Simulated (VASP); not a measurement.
Input:

```
TiC
1.0
    0.00000     2.16711     2.16711
    2.16711     0.00000     2.16711
    2.16711     2.16711     0.00000
Ti C
1 1
Direct
  0.00000   0.00000   0.00000
  0.50000   0.50000   0.50000
```

Method: PBE GGA, VASP's PBE PAW potentials (set 64) (plane waves; VASP). Run with 600 eV cut-off, 14×14×14 Γ-centred mesh, first-order Methfessel-Paxton smearing of 0.10 eV, potentials Ti_sv C.

Stress in GPa, positive for a compressed cell; the cube axes lie along x, y and z, and the ions stay on their sites.

```csv
strain,σxx,σyy,σzz
none,-0.12,-0.12,-0.12
"εxx = +0.5 %, εyy = +0.5 %, εzz = +0.5 %",-3.74,-3.74,-3.74
εyy = -1.0 %,1.12,5.21,1.12
```

Task: Fit C11 and C12 to these rows, and predict the stress for εxx = +3.0 %, εyy = +3.0 %, εzz = +3.0 %.

Result: Least squares on Δσ_i = −C11 ε_i − C12 (ε_j + ε_k) over all components shown gives C11 = 520 GPa and C12 = 111 GPa, and so σxx, σyy, σzz = -22.37, -22.37, -22.37 GPa. The run gave -18.59, -18.59, -18.59 GPa; the difference holds the non-linear terms and numerical noise.

Left out are shears, moved atoms, failed runs and, from the fit, strains over 2.5 %.

The compound is TiC in the rock salt structure.
